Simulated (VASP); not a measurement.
Method: PBE GGA, VASP's PBE PAW potentials (set 64) (plane waves; VASP).

VASP input:

File POSCAR:
```
Si on Ti
1
    7.6805940000     0.0000000000     0.0000000000
   -3.8402970000     6.6515890000     0.0000000000
    0.0000000000     0.0000000000    31.2750760000
Ti Si
28 24
Direct
  0.2376486888   0.0450555533   0.2465221458
  0.2270233168   0.0457855472   0.3921942574
  0.1935350218   0.2362797798   0.3156101607
  0.1931640512   0.2364012926   0.4701985672
  0.3787113227   0.4732472178   0.2460903144
  0.3622046997   0.4653541415   0.3941152437
  0.3333330000   0.6666670000   0.3151301149
  0.3333330000   0.6666670000   0.4700066974
  0.5267527822   0.9054641049   0.2460903144
  0.5346458585   0.8968505581   0.3941152437
  0.4718069413   0.0863689109   0.3155399445
  0.4652344513   0.0951659379   0.4584431850
  0.6666670000   0.3333330000   0.2489747169
  0.6666670000   0.3333330000   0.3892595818
  0.6145619696   0.5281930587   0.3155399445
  0.6299314866   0.5347655487   0.4584431850
  0.8074068645   0.7623513112   0.2465221458
  0.8187622303   0.7729766832   0.3921942574
  0.7637202202   0.9572552420   0.3156101607
  0.7635987074   0.9567627585   0.4701985672
  0.9549444467   0.1925931355   0.2465221458
  0.9542144528   0.1812377697   0.3921942574
  0.9136310891   0.3854380304   0.3155399445
  0.9048340621   0.3700685134   0.4584431850
  0.0945358951   0.6212886773   0.2460903144
  0.1031494419   0.6377953003   0.3941152437
  0.0427447580   0.8064649782   0.3156101607
  0.0432372415   0.8068359488   0.4701985672
  0.3424709369   0.1523072811   0.5504584881
  0.0000000000   0.0000000000   0.5361906589
  0.1642168971   0.3238086269   0.6574916078
  0.3345664623   0.1640507380   0.6288373047
  0.0000000000   0.0000000000   0.7406070899
  0.1742971063   0.3460869327   0.7349979569
  0.3333330000   0.6666670000   0.5674454147
  0.0299540271   0.5379090171   0.5310777083
  0.1595927298   0.8357831029   0.6574916078
  0.3333330000   0.6666670000   0.6410908752
  0.9902178039   0.4941219811   0.7589646167
  0.1717908262   0.8257028937   0.7349979569
  0.8476927189   0.1901646558   0.5504584881
  0.5079549900   0.9700459729   0.5310777083
  0.6666670000   0.3333330000   0.6540429439
  0.8359492620   0.1705167241   0.6288373047
  0.5039041771   0.0097821961   0.7589646167
  0.6666670000   0.3333330000   0.7303174026
  0.8098353442   0.6575290631   0.5504584881
  0.4620909829   0.4920450100   0.5310777083
  0.6761913731   0.8404072702   0.6574916078
  0.8294832759   0.6654335377   0.6288373047
  0.5058780189   0.4960958229   0.7589646167
  0.6539130673   0.8282091738   0.7349979569
```

**KPOINTS**
```
Automatic mesh
0
Gamma
4 4 1
0 0 0
```

INCAR:
```
! general
SYSTEM  = Si on Ti
PREC    = Normal
ENCUT   = 350   ! plane-wave cut-off (eV)
LREAL   = Auto
LASPH   = T
SYMPREC = 1E-4

! electronic loop
EDIFF   = 1E-6   ! SCF stop (eV)
NELM    = 100   ! most electronic steps
NELMIN  = 4
ALGO    = Normal
LMAXMIX = 4

! smearing
ISMEAR  = 1   ! Methfessel-Paxton
SIGMA   = 0.1   ! width (eV)

! functional
GGA     = PE   ! PBE

! output
LWAVE   = F
LCHARG  = F
LORBIT  = 11   ! lm-projected
LVHAR   = T

! other
LDIPOL  = T
IDIPOL  = 3
DIPOL   = 0.5 0.5 0.5
```

POTCAR, in this order: Ti Si (PBE.64 set). Program: vasp_std. Read from the step before: WAVECAR.

What VASP printed:

File OSZICAR:
```
       N       E                     dE             d eps       ncg     rms          rms(c)
DAV:   1    -0.335179049096E+03   -0.33518E+03   -0.54880E-03  1512   0.172E-01    0.214E-01
DAV:   2    -0.335203976562E+03   -0.24927E-01   -0.15739E-01  1576   0.886E-01    0.908E-01
DAV:   3    -0.335259032127E+03   -0.55056E-01   -0.52204E-01  1864   0.133E+00    0.165E+00
DAV:   4    -0.335178978422E+03    0.80054E-01   -0.30012E-01  1848   0.108E+00    0.265E-01
DAV:   5    -0.335178215688E+03    0.76273E-03   -0.12968E-02  1568   0.313E-01    0.979E-02
DAV:   6    -0.335178169537E+03    0.46151E-04   -0.24535E-03  1504   0.134E-01    0.773E-02
DAV:   7    -0.335178070968E+03    0.98570E-04   -0.74551E-04  1464   0.705E-02    0.328E-02
DAV:   8    -0.335178053280E+03    0.17688E-04   -0.16691E-04  1464   0.349E-02    0.151E-02
DAV:   9    -0.335178050861E+03    0.24197E-05   -0.19437E-05  1424   0.109E-02    0.102E-02
DAV:  10    -0.335178050666E+03    0.19408E-06   -0.19554E-06   848   0.434E-03
   1 F= -.33517805E+03 E0= -.33518435E+03  d E =0.189015E-01
```

### OUTCAR
```
------------------------ aborting loop because EDIFF is reached ----------------------------------------
  FORCE on cell =-STRESS in cart. coord.  units (eV):
  Direction    XX          YY          ZZ          XY          YZ          ZX
  --------------------------------------------------------------------------------------
  Total        7.9432199      7.9432187     -0.7598970     -0.0000010      0.0000000      0.0000000
  in kB        7.9650514      7.9650501     -0.7619855     -0.0000010      0.0000000      0.0000000
  external PRESSURE =       5.0560387 kB  Pullay stress =       0.0000000 kB
  volume of cell :     1597.79
      direct lattice vectors                 reciprocal lattice vectors
     7.680594000  0.000000000  0.000000000     0.130198263  0.075170008  0.000000000
    -3.840297000  6.651589000  0.000000000     0.000000000  0.150340016  0.000000000
     0.000000000  0.000000000 31.275076000     0.000000000  0.000000000  0.031974343
 POSITION                                       TOTAL-FORCE (eV/Angst)
 -----------------------------------------------------------------------------------
      1.65226      0.29969      7.71000         0.000401     -0.011182     -0.011033
      1.56784      0.30455     12.26591        -0.001153     -0.003009      0.001333
      0.57908      1.57164      9.87073         0.013899     -0.003799      0.006546
      0.57576      1.57244     14.70550         0.005964      0.000477      0.003373
      1.09132      3.14785      7.69649        -0.010468      0.010597     -0.008821
      0.99485      3.09534     12.32598         0.000492     -0.004885      0.002339
     -0.00000      4.43439      9.85572         0.000000      0.000000      0.016190
     -0.00000      4.43439     14.69950         0.000000      0.000000      0.017713
      0.56852      6.02278      7.69649        -0.003943     -0.014365     -0.008821
      0.66223      5.96548     12.32598         0.003985      0.002869      0.002339
      3.29208      0.57449      9.86854        -0.000314     -0.003471      0.016257
      3.20781      0.63300     14.33785         0.002024     -0.008579      0.006319
      3.84030      2.21719      7.78670         0.000000      0.000000      0.003949
      3.84030      2.21719     12.17412         0.000000      0.000000      0.006997
      2.69178      3.51332      9.86854        -0.002849      0.002007      0.016257
      2.78459      3.55704     14.33785        -0.008441      0.002537      0.006319
      3.27371      5.07085      7.71000        -0.009884      0.005244     -0.011033
      3.32012      5.14152     12.26591        -0.002029      0.002503      0.001333
      2.18968      6.36727      9.87073        -0.003660      0.013936      0.006546
      2.19064      6.36399     14.70550        -0.003395      0.004927      0.003373
      6.59493      1.28105      7.71000         0.009483      0.005938     -0.011033
      6.63293      1.20552     12.26591         0.003182      0.000506      0.001333
      5.53703      2.56378      9.86854         0.003163      0.001464      0.016257
      5.52849      2.46154     14.33785         0.006417      0.006042      0.006319
     -1.65984      4.13256      7.69649         0.014412      0.003767     -0.008821
     -1.65707      4.24235     12.32598        -0.004477      0.002017      0.002339
     -2.76876      5.36427      9.87073        -0.010239     -0.010137      0.006546
     -2.76640      5.36674     14.70550        -0.002569     -0.005404      0.003373
      2.04548      1.01309     17.21563         0.006176     -0.019339     -0.011515
      0.00000      0.00000     16.76940         0.000000      0.000000      0.018265
      0.01776      2.15384     20.56310         0.004797      0.002526     -0.015160
      1.93967      1.09120     19.66693         0.002531     -0.004346     -0.008523
      0.00000      0.00000     23.16254         0.000000      0.000000      0.028100
      0.00963      2.30203     22.98712         0.005206     -0.004708     -0.007953
     -0.00000      4.43439     17.74690         0.000000      0.000000     -0.007412
     -1.83567      3.57795     16.60950         0.002597      0.010955      0.002891
     -1.98389      5.55929     20.56310        -0.000211     -0.005417     -0.015160
     -0.00000      4.43439     20.05017         0.000000      0.000000     -0.005069
      5.70789      3.28670     23.73668        -0.000717      0.002316      0.002213
     -1.85149      5.49224     22.98712        -0.006680     -0.002154     -0.007953
      5.78049      1.26490     17.21563         0.013660      0.015018     -0.011515
      0.17613      6.45235     16.60950         0.008189     -0.007726      0.002891
      3.84030      2.21719     20.45524         0.000000      0.000000     -0.009912
      5.76575      1.13421     19.66693         0.002498      0.004364     -0.008523
      3.83272      0.06507     23.73668         0.002364     -0.000537      0.002213
      3.84030      2.21719     22.84073        -0.000000      0.000000     -0.003619
      3.69491      4.37361     17.21563        -0.019836      0.004321     -0.011515
      1.65953      3.27288     16.60950        -0.010786     -0.003229      0.002891
      1.96614      5.59004     20.56310        -0.004586      0.002891     -0.015160
      3.81546      4.42619     19.66693        -0.005029     -0.000019     -0.008523
      1.98029      3.29983     23.73668        -0.001647     -0.001779      0.002213
      1.84187      5.50891     22.98712         0.001474      0.006862     -0.007953
 -----------------------------------------------------------------------------------
    total drift:                                0.000084     -0.000047      0.019392
  FREE ENERGIE OF THE ION-ELECTRON SYSTEM (eV)
  ---------------------------------------------------
  free  energy   TOTEN  =      -335.1780506664 eV

  energy  without entropy=     -335.1969521351  energy(sigma->0) =     -335.18435116

 total charge

# of ion       s       p       d       tot
------------------------------------------
    1        0.571   0.456   2.403   3.430
    2        0.566   0.612   2.428   3.606
    3        0.570   0.634   2.431   3.634
    4        0.508   0.565   2.419   3.492
    5        0.570   0.458   2.397   3.426
    6        0.544   0.599   2.381   3.524
    7        0.567   0.622   2.419   3.608
    8        0.493   0.577   2.406   3.476
    9        0.570   0.458   2.397   3.426
   10        0.544   0.599   2.381   3.524
   11        0.564   0.614   2.427   3.605
   12        0.543   0.587   2.467   3.597
   13        0.572   0.470   2.402   3.444
   14        0.558   0.596   2.391   3.545
   15        0.564   0.614   2.427   3.605
   16        0.543   0.587   2.467   3.597
   17        0.571   0.456   2.403   3.430
   18        0.566   0.612   2.428   3.606
   19        0.570   0.634   2.431   3.634
   20        0.508   0.565   2.419   3.492
   21        0.571   0.456   2.403   3.430
   22        0.566   0.612   2.428   3.606
   23        0.564   0.614   2.427   3.605
   24        0.543   0.587   2.467   3.597
   25        0.570   0.458   2.397   3.426
   26        0.544   0.599   2.381   3.524
   27        0.570   0.634   2.431   3.634
   28        0.508   0.565   2.419   3.492
   29        0.760   0.879   0.000   1.640
   30        0.762   0.969   0.000   1.731
   31        0.766   0.894   0.000   1.660
   32        0.769   0.897   0.000   1.665
...
```
(Selected blocks of OUTCAR.)

OUTCAR:
```
 val. band max:        0.8855515383   @ k =   0.5000   0.0000   0.0000

 cond. band min:       0.9006866779   @ k =   0.2500   0.0000   0.0000


 Fermi energy:         0.8857911174

 k-point     1 :       0.0000    0.0000    0.0000
  band No.  band energies     occupation
      1     -11.0460      2.00000
      2     -10.3922      2.00000
      3      -9.3392      2.00000
      4      -8.9341      2.00000
      5      -8.7046      2.00000
      6      -8.7046      2.00000
      7      -8.3604      2.00000
      8      -8.2738      2.00000
      9      -8.2738      2.00000
     10      -7.6617      2.00000
     11      -7.4384      2.00000
     12      -7.4384      2.00000
     13      -6.7318      2.00000
     14      -6.7317      2.00000
     15      -6.5891      2.00000
     16      -6.1224      2.00000
     17      -6.0599      2.00000
     18      -6.0599      2.00000
     19      -5.9009      2.00000
     20      -5.7570      2.00000
     21      -5.7570      2.00000
     22      -5.5299      2.00000
     23      -4.7675      2.00000
     24      -3.9254      2.00000
     25      -3.1877      2.00000
     26      -2.9878      2.00000
     27      -2.7799      2.00000
     28      -2.7799      2.00000
     29      -2.3602      2.00000
     30      -2.3602      2.00000
     31      -2.3387      2.00000
     32      -2.2634      2.00000
     33      -2.1870      2.00000
     34      -2.1870      2.00000
     35      -2.1802      2.00000
     36      -1.8528      2.00000
     37      -1.8527      2.00000
     38      -1.8407      2.00000
     39      -1.8263      2.00000
     40      -1.8137      2.00000
     41      -1.8136      2.00000
     42      -1.7499      2.00000
     43      -1.6824      2.00000
     44      -1.6824      2.00000
     45      -1.4777      2.00000
     46      -1.4777      2.00000
     47      -1.4589      2.00000
     48      -1.4048      2.00000
     49      -1.4048      2.00000
     50      -1.3925      2.00000
     51      -1.3509      2.00000
...
```

The cell is a stack of two materials on one in-plane lattice.
